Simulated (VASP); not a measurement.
Calculation: PBE GGA, VASP's PBE PAW potentials (set 64) (plane waves; VASP).

VASP ran on this input.

### KPOINTS
```
Regular mesh
0
Gamma
  6 6 6
0 0 0
```

**POSCAR**
```
CdGeAs2
1.0
 -3.0250276046   3.0250276046   5.7329847072
  3.0250276046  -3.0250276046   5.7329847072
  3.0250276046   3.0250276046  -5.7329847072
Cd Ge As
2 2 4
Cartesian
 -3.0250276046   3.0250276046   5.7329847072
  0.0000000000   3.0250276046   2.8664923536
  0.0000000000   0.0000000000   5.7329847072
  3.0250276046   0.0000000000   2.8664923536
  1.3505525478   1.5125138023   7.1662308840
  1.5125138023  -1.3505525478   4.2997385304
  1.6744750568   1.5125138023   1.4332461768
  1.5125138023   4.3755801524  -1.4332461768
```

**INCAR**
```
ALGO  =  Normal
EDIFF  =  1E-7
ENCUT  =  400
GGA  =  PE
ISIF  =  2
ISMEAR  =  -5
LASPH  =  .True.
LCHARG  =  .True.
LEFG  =  .True.
LMAXMIX  =  4
LORBIT  =  11
LREAL  =  .False.
LWAVE  =  .False.
NEDOS  =  601
NELM  =  100
PREC  =  Accurate
SYSTEM  =  CdGeAs2
```

POTCAR, in this order: Cd Ge_d As (PBE.64 set). Program: vasp_std.

The run wrote:

OUTCAR:
```
 ion  position               nearest neighbor table
   1  0.000  0.000  0.000-   7 2.67   6 2.67   8 2.67   5 2.67
   2  0.750  0.250  0.500-   6 2.67   5 2.67   7 2.67   8 2.67
   3  0.500  0.500  0.000-   5 2.48   6 2.48   7 2.48   8 2.48
   4  0.250  0.750  0.500-   5 2.48   6 2.48   7 2.48   8 2.48
   5  0.875  0.848  0.473-   3 2.48   4 2.48   1 2.67   2 2.67
   6  0.152  0.625  0.027-   3 2.48   4 2.48   1 2.67   2 2.67
   7  0.375  0.402  0.527-   3 2.48   4 2.48   2 2.67   1 2.67
   8  0.598  0.125  0.973-   3 2.48   4 2.48   2 2.67   1 2.67
  LATTYP: Found a body centered tetragonal cell.
 ALAT       =     6.0500552092
 C/A-ratio  =     1.8951842616
 Subroutine PRICEL returns:
 Original cell was already a primitive cell.
 Subroutine GETGRP returns: Found  8 space group operations
The static configuration has the point symmetry S_4 .
 The point group associated with its full space group is D_2d.
The dynamic configuration has the point symmetry S_4 .
 Subroutine INISYM returns: Found  8 space group operations
 Subroutine IBZKPT returns following result:
 Found     30 irreducible k-points:

 Following reciprocal coordinates:
            Coordinates               Weight
  0.000000  0.000000  0.000000      1.000000
  0.166667  0.000000  0.000000      8.000000
  0.333333  0.000000  0.000000      8.000000
  0.500000  0.000000 -0.000000      4.000000
  0.166667  0.166667  0.000000      8.000000
  0.333333  0.166667  0.000000     16.000000
  0.500000  0.166667 -0.000000     16.000000
 -0.333333  0.166667 -0.000000     16.000000
 -0.166667  0.166667  0.000000      4.000000
  0.333333  0.333333  0.000000      8.000000
  0.500000  0.333333 -0.000000     16.000000
 -0.333333  0.333333  0.000000      4.000000
  0.500000  0.500000 -0.000000      2.000000
  0.166667  0.166667  0.166667      8.000000
  0.333333  0.166667  0.166667      8.000000
 -0.166667  0.166667  0.166667      4.000000
...
```

### OSZICAR
```
       N       E                     dE             d eps       ncg     rms          rms(c)
DAV:   1     0.620515475365E+03    0.62052E+03   -0.29384E+04  3296   0.232E+03
DAV:   2     0.639670936296E+02   -0.55655E+03   -0.54260E+03  2628   0.707E+02
DAV:   3    -0.258212106683E+02   -0.89788E+02   -0.88856E+02  2982   0.166E+02
DAV:   4    -0.306784067555E+02   -0.48572E+01   -0.48420E+01  3010   0.453E+01
DAV:   5    -0.307872682933E+02   -0.10886E+00   -0.10876E+00  3085   0.682E+00    0.843E+00
DAV:   6    -0.300293011826E+02    0.75797E+00   -0.17918E+00  2954   0.103E+01    0.650E+00
DAV:   7    -0.299592884868E+02    0.70013E-01   -0.77734E-01  3130   0.355E+00    0.249E+00
DAV:   8    -0.299583935577E+02    0.89493E-03   -0.99162E-02  2912   0.251E+00    0.539E-01
DAV:   9    -0.299589716174E+02   -0.57806E-03   -0.15627E-02  3037   0.123E+00    0.135E-01
DAV:  10    -0.299588387379E+02    0.13288E-03   -0.27288E-03  2871   0.437E-01    0.556E-02
DAV:  11    -0.299590468383E+02   -0.20810E-03   -0.78504E-04  3178   0.133E-01    0.341E-02
DAV:  12    -0.299590275237E+02    0.19315E-04   -0.14717E-04  2811   0.914E-02    0.178E-02
DAV:  13    -0.299590355285E+02   -0.80047E-05   -0.16752E-05  2778   0.255E-02    0.690E-03
DAV:  14    -0.299590346861E+02    0.84241E-06   -0.60128E-06  2856   0.204E-02    0.145E-03
DAV:  15    -0.299590347774E+02   -0.91381E-07   -0.86333E-07  2589   0.446E-03
   1 F= -.29959035E+02 E0= -.29959035E+02  d E =0.000000E+00
```

File OUTCAR:
```
------------------------ aborting loop because EDIFF is reached ----------------------------------------
  FORCE on cell =-STRESS in cart. coord.  units (eV):
  Direction    XX          YY          ZZ          XY          YZ          ZX
  --------------------------------------------------------------------------------------
  Total       -0.0725194     -0.0725194      0.0125247      0.0000000      0.0000000      0.0000000
  in kB       -0.5536883     -0.5536883      0.0956269      0.0000000      0.0000000      0.0000000
  external PRESSURE =      -0.3372499 kB  Pullay stress =       0.0000000 kB
  volume of cell :      209.85
      direct lattice vectors                 reciprocal lattice vectors
    -3.025027605  3.025027605  5.732984707     0.000000000  0.165287748  0.087214606
     3.025027605 -3.025027605  5.732984707     0.165287748  0.000000000  0.087214606
     3.025027605  3.025027605 -5.732984707     0.165287748  0.165287748  0.000000000
 POSITION                                       TOTAL-FORCE (eV/Angst)
 -----------------------------------------------------------------------------------
      0.00000      0.00000      0.00000        -0.000000      0.000000     -0.000000
      0.00000      3.02503      2.86649        -0.000000      0.000000     -0.000000
      0.00000      0.00000      5.73298        -0.000000      0.000000      0.000000
      3.02503      0.00000      2.86649        -0.000000      0.000000      0.000000
      1.35055      1.51251      7.16623        -0.008513      0.000000     -0.000000
      1.51251     -1.35055      4.29974        -0.000000      0.008513      0.000000
      1.67448      1.51251      1.43325         0.008513      0.000000      0.000000
      1.51251      4.37558     -1.43325        -0.000000     -0.008513     -0.000000
 -----------------------------------------------------------------------------------
    total drift:                                0.000001      0.000001     -0.000004
  FREE ENERGIE OF THE ION-ELECTRON SYSTEM (eV)
  ---------------------------------------------------
  free  energy   TOTEN  =       -29.9590347774 eV

  energy  without entropy=      -29.9590347774  energy(sigma->0) =      -29.95903478

 total charge

# of ion       s       p       d       tot
------------------------------------------
    1        0.490   0.332   9.510  10.332
    2        0.490   0.332   9.510  10.332
    3        1.135   1.112  10.045  12.292
    4        1.135   1.112  10.045  12.292
    5        1.235   1.501   0.028   2.765
    6        1.235   1.501   0.028   2.765
    7        1.235   1.501   0.028   2.765
    8        1.235   1.501   0.028   2.765
--------------------------------------------------
tot          8.191   8.893  39.223  56.307

 Electric field gradients after diagonalization (V/A^2)
 (convention: |V_zz| > |V_xx| > |V_yy|)
----------------------------------------------------------------------
 ion       V_xx      V_yy      V_zz     asymmetry (V_yy - V_xx)/ V_zz
----------------------------------------------------------------------
   1     -18.782   -18.775    37.556       0.000
   2     -18.782   -18.775    37.556       0.000
   3      -1.882    -1.863     3.745       0.005
   4      -1.882    -1.863     3.745       0.005
   5     132.222    21.172  -153.394       0.724
   6     132.222    21.172  -153.394       0.724
   7     132.222    21.172  -153.394       0.724
   8     132.222    21.172  -153.394       0.724
```
(Selected blocks of OUTCAR.)

File OUTCAR:
```
 val. band max:        2.5707013538   @ k =   0.1667   0.0000   0.0000

 cond. band min:       2.7524510277   @ k =   0.0000   0.0000   0.0000


 Fermi energy:         2.5898193394

 k-point     1 :       0.0000    0.0000    0.0000
  band No.  band energies     occupation
      1     -22.1618      2.00000
      2     -22.1617      2.00000
      3     -22.1617      2.00000
      4     -22.1585      2.00000
      5     -22.1561      2.00000
      6     -22.1561      2.00000
      7     -22.1405      2.00000
      8     -22.1392      2.00000
      9     -22.1380      2.00000
     10     -22.1366      2.00000
     11      -9.9136      2.00000
     12      -7.9272      2.00000
     13      -7.9272      2.00000
     14      -7.9146      2.00000
     15      -6.3725      2.00000
     16      -5.6622      2.00000
     17      -5.6344      2.00000
     18      -5.6344      2.00000
     19      -5.5375      2.00000
     20      -5.4865      2.00000
     21      -5.4847      2.00000
     22      -5.4710      2.00000
     23      -5.2546      2.00000
     24      -5.2546      2.00000
     25      -5.2323      2.00000
     26      -3.8478      2.00000
     27      -1.2748      2.00000
     28      -1.1147      2.00000
     29      -1.1147      2.00000
     30      -0.7752      2.00000
     31      -0.3126      2.00000
     32       0.6342      2.00000
     33       0.6342      2.00000
     34       2.2579      2.00000
     35       2.5356      2.00000
     36       2.5356      2.00000
     37       2.7525      0.00000
     38       4.0613      0.00000
     39       4.3753      0.00000
     40       5.5219      0.00000
     41       5.5219      0.00000
     42       5.9574      0.00000
     43       6.4808      0.00000

 k-point     2 :       0.1667    0.0000    0.0000
  band No.  band energies     occupation
      1     -22.1619      2.00000
      2     -22.1616      2.00000
      3     -22.1615      2.00000
      4     -22.1585      2.00000
      5     -22.1564      2.00000
...
```

The compound is CdGeAs2 in the chalcopyrite structure. It was relaxed first, which changed the volume by +6 %. The band edges are those at the points of the 6 × 6 × 6 mesh, without spin–orbit coupling. The 0.18 eV between them is no converged gap: near Γ the bands can come closer or touch between mesh points.
